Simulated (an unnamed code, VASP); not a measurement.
**MgO2: VASP beside the unnamed code**

File INCAR:

```
PREC     = Accurate       # precision mode
ENCUT    = 520            # plane-wave cutoff, eV
EDIFF    = 1E-7           # SCF threshold, eV
ISMEAR   = -1             # smearing method
SIGMA    = 0.05           # smearing width, eV
LREAL    = F              # projectors in reciprocal space
LASPH    = T              # aspherical terms in the spheres
NELM     = 100            # most SCF steps
ALGO     = Normal         # electronic algorithm
ISIF     = 2              # what is computed and relaxed
LWAVE    = F              # write WAVECAR
LCHARG   = T              # write CHGCAR
GGA      = PS             # functional
LELF     = T              # ELF
LVHAR    = T            
NBANDS   = 14             # bands
```

KPOINTS

```
regular mesh
0
Gamma
  10 10 10
```

The input POSCAR:

```
MgO2
1.0
    1.6047610160      0.9265092046      3.4939788749
   -1.6047610160      0.9265092046      3.4939788749
    0.0000000000     -1.8530184092      3.4939788749
Mg O
1 2
Direct
    0.0111100000     -0.0033120000     -0.0034200000
    0.5825210000      0.5744040000      0.5584220000
    0.4303450000      0.4253690000      0.4364090000
```

Contents of input.yaml:

```yaml
crystal:
  lattice:
    - [1.604761016, 0.9265092046, 3.4939788749]
    - [-1.604761016, 0.9265092046, 3.4939788749]
    - [0.0, -1.8530184092, 3.4939788749]
  atoms:
    - { symbol: Mg, position: [0.01111, -0.003312, -0.00342] }
    - { symbol: O, position: [0.582521, 0.574404, 0.558422] }
    - { symbol: O, position: [0.430345, 0.425369, 0.436409] }
hamiltonian:
  xc: pbesol
  pseudopotentials: { kind: paw }
kpoints:
  mp_grid: { grid: [10, 10, 10] }
scf:
  occupations: { method: fermi_dirac, width: 0.05 }
output:
  forces: true
  stress: true
  eigenvalues: true
```

Change from the starting cell: atoms moved at random, drawn with an rms of 0.05 Å.

Alike in both runs: task single point; functional PBEsol; k mesh 10 × 10 × 10; occupations fermi-dirac, width 0.05 eV; no spin polarisation.

```csv
,VASP,unnamed code
version,VASP 6.6.1,unnamed code
potentials or method,"VASP PAW PBE potentials, release 64 (Mg, O)",unnamed-code PAW
plane-wave cutoff (eV),520,420
valence electrons in the cell,14,22
```

|  | VASP | unnamed code | unnamed code less VASP |
| --- | --- | --- | --- |
| gap on the k mesh at the Fermi level (eV) | 2.24 | 2.27 | +0.028 |
| least direct gap on the mesh (eV) | 2.24 | 2.27 | +0.028 |
| pressure (GPa) | -4.6 | -4.5 | +0.15 |
| largest component of the traceless stress (GPa) | 1.12 | 1.32 | +0.197 |
| rms of the force components (eV/Å) | 0.123 | 0.078 | -0.0454 |

Atom by atom the forces differ by 0.093 eV/Å (rms over components). The functional is the same, so the differences come from potentials, cutoffs and numerics. The two sets of potentials don't hold the same shells in valence.

Caveats: the PAW data sets were made with another functional, which shifts forces and pressure a little (VASP); the pressure holds a Pulay correction of +0.8 GPa for the finite cutoff (unnamed code); the PAW data sets come from PBE, with cores solved anew for the run's functional, which leaves a small shift of forces and pressure (unnamed code). A k mesh can miss the band edges.

How long it took:

- unnamed code: 12 s of wall time on 1 thread of an Intel Xeon at 2.3 GHz, started by `dft run input.yaml --threads 1 --pin off --max-ram 3584MiB --backend cpu --events-out ev --progress --plain --runs-dir out`.

Each time is that of a single run on a host shared with other jobs, which can slow it. A time includes anything else that the run computed. The unnamed code was a development build. These times show the scale of the cost.
